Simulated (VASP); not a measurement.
# 1T-SnS2 monolayer and its bilayer, part 6 of 8

What are the lattice, gap and band positions of 1T-SnS2 monolayer, and what does a second sheet change?

VASP 6.6.1, plane waves and PAW; the level of theory is named at each step.

So far. Step 6 (The slab in a field, field 0.1): Energy at zero smearing: -41.58204 eV. Step 8 (A rigid stacking): Energy at zero smearing: -83.33877 eV.

### 9. A rigid stacking

Level of this step: r2SCAN with rVV10; plane waves and PAW (Sn, S) (VASP).

Contents of INCAR:

```
SYSTEM = SnS2
PREC = Normal
ENCUT = 350
EDIFF = 1E-05
NELM = 120
ISMEAR = 0
SIGMA = 0.03
LREAL = .FALSE.
ALGO = Normal
METAGGA = R2SCAN
LUSE_VDW = .TRUE.
IVDW_NL = 2
BPARAM = 11.95
CPARAM = 0.0093
LASPH = .TRUE.
NBANDS = 22
LORBIT = 11
LWAVE = .FALSE.
LCHARG = .FALSE.
KPAR = 4
IDIPOL = 3
LDIPOL = .TRUE.
DIPOL = 0.5 0.5 0.5
```

Contents of POSCAR:

```
SnS2
1.0
    3.6508652752      0.0000000000      0.0000000000
   -1.8254326376      3.1617420741      0.0000000000
    0.0000000000      0.0000000000     25.9669818592
Sn S
2 4
Direct
    0.0000000000      0.0000000000      0.3838237900
    0.3333333300      0.6666666700      0.6161762100
    0.3333333300      0.6666666700      0.3273387700
    0.6666666700      0.3333333300      0.4403088100
    0.6666666700      0.3333333300      0.5596911900
    0.0000000000      1.0000000000      0.6726612300
```

Contents of KPOINTS:

```
Automatic mesh
0
Gamma
9 9 1
0 0 0
```

Potentials, in the order of the species: Sn and S (PBE family, release 64).

Started as:

```console
$ mpirun -np 4 vasp_std
```

The program printed:

```text
[... set-up lines as in an earlier step ...]
 entering main loop
       N       E                     dE             d eps       ncg     rms          rms(c)
Total rVV10 correction in eV:      1.1303871    49.4426041
Total rVV10 correction in eV:      1.1303871    49.4426041
Total rVV10 correction in eV:      1.1303871    49.4426041
Total rVV10 correction in eV:      1.1303871    49.4426041
DAV:   1     0.143260817235E+03    0.14326E+03   -0.93099E+03   528   0.815E+02
DAV:   2    -0.644309031239E+02   -0.20769E+03   -0.20081E+03   814   0.187E+02
DAV:   3    -0.887460467035E+02   -0.24315E+02   -0.24068E+02   624   0.724E+01
DAV:   4    -0.894958741784E+02   -0.74983E+00   -0.74715E+00   722   0.150E+01
DAV:   5    -0.895214086422E+02   -0.25534E-01   -0.25520E-01   680   0.278E+00    0.125E+01
Total rVV10 correction in eV:      1.1536201    49.4430226
Total rVV10 correction in eV:      1.1536201    49.4430226
Total rVV10 correction in eV:      1.1536201    49.4430226
Total rVV10 correction in eV:      1.1536201    49.4430226
[...]
Total rVV10 correction in eV:      1.1835574    49.4426015
DAV:  16    -0.831368513519E+02   -0.43646E-04   -0.60756E-06   496   0.122E-02    0.435E-03
Total rVV10 correction in eV:      1.1835407    49.4426077
Total rVV10 correction in eV:      1.1835407    49.4426077
Total rVV10 correction in eV:      1.1835407    49.4426077
Total rVV10 correction in eV:      1.1835407    49.4426077
DAV:  17    -0.831368623161E+02   -0.10964E-04   -0.11853E-06   468   0.632E-03    0.402E-03
Total rVV10 correction in eV:      1.1835354    49.4426234
Total rVV10 correction in eV:      1.1835354    49.4426234
Total rVV10 correction in eV:      1.1835354    49.4426234
Total rVV10 correction in eV:      1.1835354    49.4426234
DAV:  18    -0.831368677255E+02   -0.54095E-05   -0.19833E-06   470   0.752E-03
Total rVV10 correction in eV:      1.1835168    49.4426404
Total rVV10 correction in eV:      1.1835168    49.4426404
Total rVV10 correction in eV:      1.1835168    49.4426404
Total rVV10 correction in eV:      1.1835168    49.4426404
Total rVV10 correction in eV:      1.1835295    49.4426282
Total rVV10 correction in eV:      1.1835295    49.4426282
Total rVV10 correction in eV:      1.1835295    49.4426282
Total rVV10 correction in eV:      1.1835295    49.4426282
   1 F= -.83136868E+02 E0= -.83136868E+02  d E =-.777060E-13
```

Wall time 56 s (4 MPI ranks of Intel Xeon 6975P-C (Granite Rapids), shared host); peak memory 1.4 GiB; 3.7 min of CPU time.

OUTCAR, selected parts (step 9):

```text
  Total       -0.0436310     -0.0436310      2.2200271     -0.0000000      0.0000000      0.0000000
  in kB       -0.2332180     -0.2332180     11.8665684     -0.0000000      0.0000000      0.0000000
  external PRESSURE =       3.8000441 kB  Pullay stress =       0.0000000 kB

 POSITION                                       TOTAL-FORCE (eV/Angst)
 -----------------------------------------------------------------------------------
      0.00000      0.00000      9.96675         0.000000     -0.000000     -0.117643
     -0.00000      2.10783     16.00024        -0.000000      0.000000      0.117643
     -0.00000      2.10783      8.50000         0.000000     -0.000000     -0.028097
      1.82543      1.05391     11.43349         0.000000      0.000000     -0.412664
      1.82543      1.05391     14.53349        -0.000000     -0.000000      0.412664
      0.00000      0.00000     17.46698        -0.000000      0.000000      0.028097
 -----------------------------------------------------------------------------------
    total drift:                               -0.000010      0.000006     -0.000003

  FREE ENERGIE OF THE ION-ELECTRON SYSTEM (eV)
  ---------------------------------------------------
  free  energy   TOTEN  =       -83.1368677255 eV

  energy  without entropy=      -83.1368677255  energy(sigma->0) =      -83.13686773

[... 2 parts as in an earlier step ...]

[... 1 further part left out ...]
[key lines of the parts left out:]
E-fermi :  -2.1061
```

Energy at zero smearing: -83.13687 eV.

### 10. A rigid stacking

INCAR is that of step 9.

Contents of POSCAR:

```
SnS2
1.0
    3.6508652752      0.0000000000      0.0000000000
   -1.8254326376      3.1617420741      0.0000000000
    0.0000000000      0.0000000000     25.9669818592
Sn S
2 4
Direct
    0.0000000000      0.0000000000      0.3838237900
    0.6666666700      0.3333333300      0.6161762100
    0.3333333300      0.6666666700      0.3273387700
    0.6666666700      0.3333333300      0.4403088100
    1.0000000000      0.0000000000      0.5596911900
    0.3333333300      0.6666666700      0.6726612300
```

KPOINTS is that of step 9.

Started as:

```console
$ mpirun -np 4 vasp_std
```

The program printed:

```text
[... set-up lines as in an earlier step ...]
 entering main loop
       N       E                     dE             d eps       ncg     rms          rms(c)
Total rVV10 correction in eV:      1.1291854    49.4425974
Total rVV10 correction in eV:      1.1291854    49.4425974
Total rVV10 correction in eV:      1.1291854    49.4425974
Total rVV10 correction in eV:      1.1291854    49.4425974
DAV:   1     0.143095778317E+03    0.14310E+03   -0.93064E+03   528   0.815E+02
DAV:   2    -0.638356519992E+02   -0.20693E+03   -0.19981E+03   788   0.187E+02
DAV:   3    -0.888264407191E+02   -0.24991E+02   -0.24716E+02   648   0.726E+01
DAV:   4    -0.896198914468E+02   -0.79345E+00   -0.79161E+00   716   0.153E+01
DAV:   5    -0.896444291719E+02   -0.24538E-01   -0.24524E-01   704   0.265E+00    0.121E+01
Total rVV10 correction in eV:      1.1515439    49.4430265
Total rVV10 correction in eV:      1.1515439    49.4430265
Total rVV10 correction in eV:      1.1515439    49.4430265
Total rVV10 correction in eV:      1.1515439    49.4430265
[...]
Total rVV10 correction in eV:      1.1793329    49.4425920
DAV:  15    -0.833316258947E+02   -0.16385E-04   -0.12671E-06   462   0.826E-03    0.666E-03
Total rVV10 correction in eV:      1.1793665    49.4425976
Total rVV10 correction in eV:      1.1793665    49.4425976
Total rVV10 correction in eV:      1.1793665    49.4425976
Total rVV10 correction in eV:      1.1793665    49.4425976
DAV:  16    -0.833316727700E+02   -0.46875E-04   -0.48387E-06   494   0.119E-02    0.333E-03
Total rVV10 correction in eV:      1.1793571    49.4426012
Total rVV10 correction in eV:      1.1793571    49.4426012
Total rVV10 correction in eV:      1.1793571    49.4426012
Total rVV10 correction in eV:      1.1793571    49.4426012
DAV:  17    -0.833316821373E+02   -0.93673E-05   -0.11549E-06   468   0.618E-03
Total rVV10 correction in eV:      1.1793356    49.4426359
Total rVV10 correction in eV:      1.1793356    49.4426359
Total rVV10 correction in eV:      1.1793356    49.4426359
Total rVV10 correction in eV:      1.1793356    49.4426359
Total rVV10 correction in eV:      1.1793544    49.4426169
Total rVV10 correction in eV:      1.1793544    49.4426169
Total rVV10 correction in eV:      1.1793544    49.4426169
Total rVV10 correction in eV:      1.1793544    49.4426169
   1 F= -.83331682E+02 E0= -.83331682E+02  d E =-.750441E-16
```

Wall time 51 s (4 MPI ranks); peak memory 1.4 GiB.

OUTCAR, selected parts (step 10):

```text
  Total        0.1266329      0.1266329     -0.0233884      0.0000000      0.0000000      0.0000000
  in kB        0.6768826      0.6768826     -0.1250166      0.0000000      0.0000000      0.0000000
  external PRESSURE =       0.4095829 kB  Pullay stress =       0.0000000 kB

 POSITION                                       TOTAL-FORCE (eV/Angst)
 -----------------------------------------------------------------------------------
      0.00000      0.00000      9.96675         0.000000      0.000000      0.000103
      1.82543      1.05391     16.00024        -0.000000     -0.000000     -0.000103
     -0.00000      2.10783      8.50000        -0.000000      0.000000      0.005076
      1.82543      1.05391     11.43349         0.000000     -0.000000     -0.011599
      0.00000      0.00000     14.53349        -0.000000      0.000000      0.011599
     -0.00000      2.10783     17.46698         0.000000     -0.000000     -0.005076
 -----------------------------------------------------------------------------------
    total drift:                                0.000008     -0.000005      0.000004

  FREE ENERGIE OF THE ION-ELECTRON SYSTEM (eV)
  ---------------------------------------------------
  free  energy   TOTEN  =       -83.3316821373 eV

  energy  without entropy=      -83.3316821373  energy(sigma->0) =      -83.33168214

[... 2 parts as in an earlier step ...]

[... 1 further part left out ...]
[key lines of the parts left out:]
E-fermi :  -2.2630
```

Energy at zero smearing: -83.33168 eV.

### 11. A rigid stacking

INCAR is that of step 10.

Contents of POSCAR:

```
SnS2
1.0
    3.6508652752      0.0000000000      0.0000000000
   -1.8254326376      3.1617420741      0.0000000000
    0.0000000000      0.0000000000     25.9669818592
Sn S
2 4
Direct
    0.0000000000      0.0000000000      0.3838237900
    0.0000000000      0.0000000000      0.6161762100
    0.3333333300      0.6666666700      0.3273387700
    0.6666666700      0.3333333300      0.4403088100
    0.6666666700      0.3333333300      0.5596911900
    0.3333333300      0.6666666700      0.6726612300
```

KPOINTS is that of step 10.

Started as:

```console
$ mpirun -np 4 vasp_std
```

The program printed:

```text
[... set-up lines as in an earlier step ...]
 entering main loop
       N       E                     dE             d eps       ncg     rms          rms(c)
Total rVV10 correction in eV:      1.1304079    49.4426094
Total rVV10 correction in eV:      1.1304079    49.4426094
Total rVV10 correction in eV:      1.1304079    49.4426094
Total rVV10 correction in eV:      1.1304079    49.4426094
DAV:   1     0.142649397795E+03    0.14265E+03   -0.93106E+03   528   0.814E+02
DAV:   2    -0.642737120346E+02   -0.20692E+03   -0.20033E+03   800   0.187E+02
DAV:   3    -0.887064057956E+02   -0.24433E+02   -0.24143E+02   624   0.723E+01
DAV:   4    -0.894930359097E+02   -0.78663E+00   -0.78444E+00   738   0.151E+01
DAV:   5    -0.895144465834E+02   -0.21411E-01   -0.21408E-01   678   0.238E+00    0.124E+01
Total rVV10 correction in eV:      1.1537049    49.4429976
Total rVV10 correction in eV:      1.1537049    49.4429976
Total rVV10 correction in eV:      1.1537049    49.4429976
Total rVV10 correction in eV:      1.1537049    49.4429976
[...]
Total rVV10 correction in eV:      1.1838539    49.4426012
DAV:  16    -0.831272811792E+02   -0.41845E-04   -0.59641E-06   502   0.126E-02    0.459E-03
Total rVV10 correction in eV:      1.1838384    49.4426089
Total rVV10 correction in eV:      1.1838384    49.4426089
Total rVV10 correction in eV:      1.1838384    49.4426089
Total rVV10 correction in eV:      1.1838384    49.4426089
DAV:  17    -0.831272924998E+02   -0.11321E-04   -0.12299E-06   468   0.671E-03    0.341E-03
Total rVV10 correction in eV:      1.1838325    49.4426235
Total rVV10 correction in eV:      1.1838325    49.4426235
Total rVV10 correction in eV:      1.1838325    49.4426235
Total rVV10 correction in eV:      1.1838325    49.4426235
DAV:  18    -0.831272928243E+02   -0.32455E-06   -0.13631E-06   468   0.668E-03
Total rVV10 correction in eV:      1.1838161    49.4426405
Total rVV10 correction in eV:      1.1838161    49.4426405
Total rVV10 correction in eV:      1.1838161    49.4426405
Total rVV10 correction in eV:      1.1838161    49.4426405
Total rVV10 correction in eV:      1.1838256    49.4426309
Total rVV10 correction in eV:      1.1838256    49.4426309
Total rVV10 correction in eV:      1.1838256    49.4426309
Total rVV10 correction in eV:      1.1838256    49.4426309
   1 F= -.83127293E+02 E0= -.83127293E+02  d E =-.388365E-14
```

It took 56 s on 4 MPI ranks; peak memory 1.4 GiB; 3.7 min of CPU time.

From OUTCAR (step 11):

```text
  Total       -0.0516878     -0.0516878      2.2601040      0.0000000     -0.0000000     -0.0000000
  in kB       -0.2762835     -0.2762835     12.0807888      0.0000000     -0.0000000     -0.0000000
  external PRESSURE =       3.8427406 kB  Pullay stress =       0.0000000 kB

 POSITION                                       TOTAL-FORCE (eV/Angst)
 -----------------------------------------------------------------------------------
      0.00000      0.00000      9.96675        -0.000000     -0.000000     -0.108202
      0.00000      0.00000     16.00024        -0.000000     -0.000000      0.108202
     -0.00000      2.10783      8.50000        -0.000000      0.000000     -0.023426
      1.82543      1.05391     11.43349         0.000000      0.000000     -0.457771
      1.82543      1.05391     14.53349         0.000000      0.000000      0.457771
     -0.00000      2.10783     17.46698        -0.000000      0.000000      0.023426
 -----------------------------------------------------------------------------------
    total drift:                                0.000002     -0.000001     -0.000000

  FREE ENERGIE OF THE ION-ELECTRON SYSTEM (eV)
  ---------------------------------------------------
  free  energy   TOTEN  =       -83.1272928243 eV

  energy  without entropy=      -83.1272928243  energy(sigma->0) =      -83.12729282

[... 2 parts as in an earlier step ...]

[... 1 further part left out ...]
[key lines of the parts left out:]
E-fermi :  -2.0744
```

Energy at zero smearing: -83.12729 eV.

### 12. A rigid stacking

INCAR is that of step 11.

Contents of POSCAR:

```
SnS2
1.0
    3.6508652752      0.0000000000      0.0000000000
   -1.8254326376      3.1617420741      0.0000000000
    0.0000000000      0.0000000000     25.9669818592
Sn S
2 4
Direct
    0.0000000000      0.0000000000      0.3838237900
    0.3333333300      0.6666666700      0.6161762100
    0.3333333300      0.6666666700      0.3273387700
    0.6666666700      0.3333333300      0.4403088100
    0.0000000000      1.0000000000      0.5596911900
    0.6666666700      0.3333333300      0.6726612300
```

KPOINTS is that of step 11.

Started as:

```console
$ mpirun -np 4 vasp_std
```

The program printed:

```text
[... set-up lines as in an earlier step ...]
 entering main loop
       N       E                     dE             d eps       ncg     rms          rms(c)
Total rVV10 correction in eV:      1.1290616    49.4425907
Total rVV10 correction in eV:      1.1290616    49.4425907
Total rVV10 correction in eV:      1.1290616    49.4425907
Total rVV10 correction in eV:      1.1290616    49.4425907
DAV:   1     0.143263903037E+03    0.14326E+03   -0.93000E+03   528   0.815E+02
DAV:   2    -0.639153386906E+02   -0.20718E+03   -0.19913E+03   780   0.187E+02
DAV:   3    -0.888420853496E+02   -0.24927E+02   -0.24669E+02   650   0.725E+01
DAV:   4    -0.896213001615E+02   -0.77921E+00   -0.77633E+00   692   0.153E+01
DAV:   5    -0.896501791833E+02   -0.28879E-01   -0.28867E-01   710   0.287E+00    0.121E+01
Total rVV10 correction in eV:      1.1513749    49.4430892
Total rVV10 correction in eV:      1.1513749    49.4430892
Total rVV10 correction in eV:      1.1513749    49.4430892
Total rVV10 correction in eV:      1.1513749    49.4430892
[...]
Total rVV10 correction in eV:      1.1792166    49.4426073
DAV:  16    -0.833382025989E+02   -0.51411E-04   -0.61076E-06   502   0.135E-02    0.370E-03
Total rVV10 correction in eV:      1.1792093    49.4426105
Total rVV10 correction in eV:      1.1792093    49.4426105
Total rVV10 correction in eV:      1.1792093    49.4426105
Total rVV10 correction in eV:      1.1792093    49.4426105
DAV:  17    -0.833382129157E+02   -0.10317E-04   -0.10643E-06   468   0.670E-03    0.345E-03
Total rVV10 correction in eV:      1.1792061    49.4426186
Total rVV10 correction in eV:      1.1792061    49.4426186
Total rVV10 correction in eV:      1.1792061    49.4426186
Total rVV10 correction in eV:      1.1792061    49.4426186
DAV:  18    -0.833382219108E+02   -0.89951E-05   -0.14387E-06   462   0.695E-03
Total rVV10 correction in eV:      1.1791836    49.4426452
Total rVV10 correction in eV:      1.1791836    49.4426452
Total rVV10 correction in eV:      1.1791836    49.4426452
Total rVV10 correction in eV:      1.1791836    49.4426452
Total rVV10 correction in eV:      1.1791916    49.4426328
Total rVV10 correction in eV:      1.1791916    49.4426328
Total rVV10 correction in eV:      1.1791916    49.4426328
Total rVV10 correction in eV:      1.1791916    49.4426328
   1 F= -.83338222E+02 E0= -.83338222E+02  d E =-.639549E-11
```

It took 56 s on 4 MPI ranks; peak memory 1.4 GiB.

From OUTCAR (step 12):

```text
  Total        0.1227190      0.1227190     -0.0375244      0.0000000     -0.0000000      0.0000000
  in kB        0.6559618      0.6559618     -0.2005770      0.0000000     -0.0000000      0.0000000
  external PRESSURE =       0.3704489 kB  Pullay stress =       0.0000000 kB

 POSITION                                       TOTAL-FORCE (eV/Angst)
 -----------------------------------------------------------------------------------
      0.00000      0.00000      9.96675         0.000000     -0.000000     -0.006352
     -0.00000      2.10783     16.00024        -0.000000      0.000000     -0.000329
     -0.00000      2.10783      8.50000        -0.000000      0.000000      0.003995
      1.82543      1.05391     11.43349         0.000000      0.000000      0.013190
      0.00000      0.00000     14.53349        -0.000000      0.000000     -0.016148
      1.82543      1.05391     17.46698        -0.000000      0.000000      0.005643
 -----------------------------------------------------------------------------------
    total drift:                               -0.000014      0.000017      0.000038

  FREE ENERGIE OF THE ION-ELECTRON SYSTEM (eV)
  ---------------------------------------------------
  free  energy   TOTEN  =       -83.3382219108 eV

  energy  without entropy=      -83.3382219108  energy(sigma->0) =      -83.33822191

[... 2 parts as in an earlier step ...]

[... 1 further part left out ...]
[key lines of the parts left out:]
E-fermi :  -2.2979
```

Energy at zero smearing: -83.33822 eV.

[end of part 6 of 8]

[Lines on the potential files, build, host, timing and source positions are cut from VASP's logs without a mark.]

[Logs are printed without paths, hosts, clocks, repeated set-up lines and the standing remarks that a program may print on its own settings, such as how far it seeks lower states.]

[Hosts, paths, dates, database ids (printed as entryN), source tags and the programs' standing remarks are cut or masked in the printed files.]

[Runs that stopped without an error message from VASP are left out.]

[In band tables of VASP the shares of atoms and orbitals are scaled to a sum of 1 inside the atoms' spheres.]
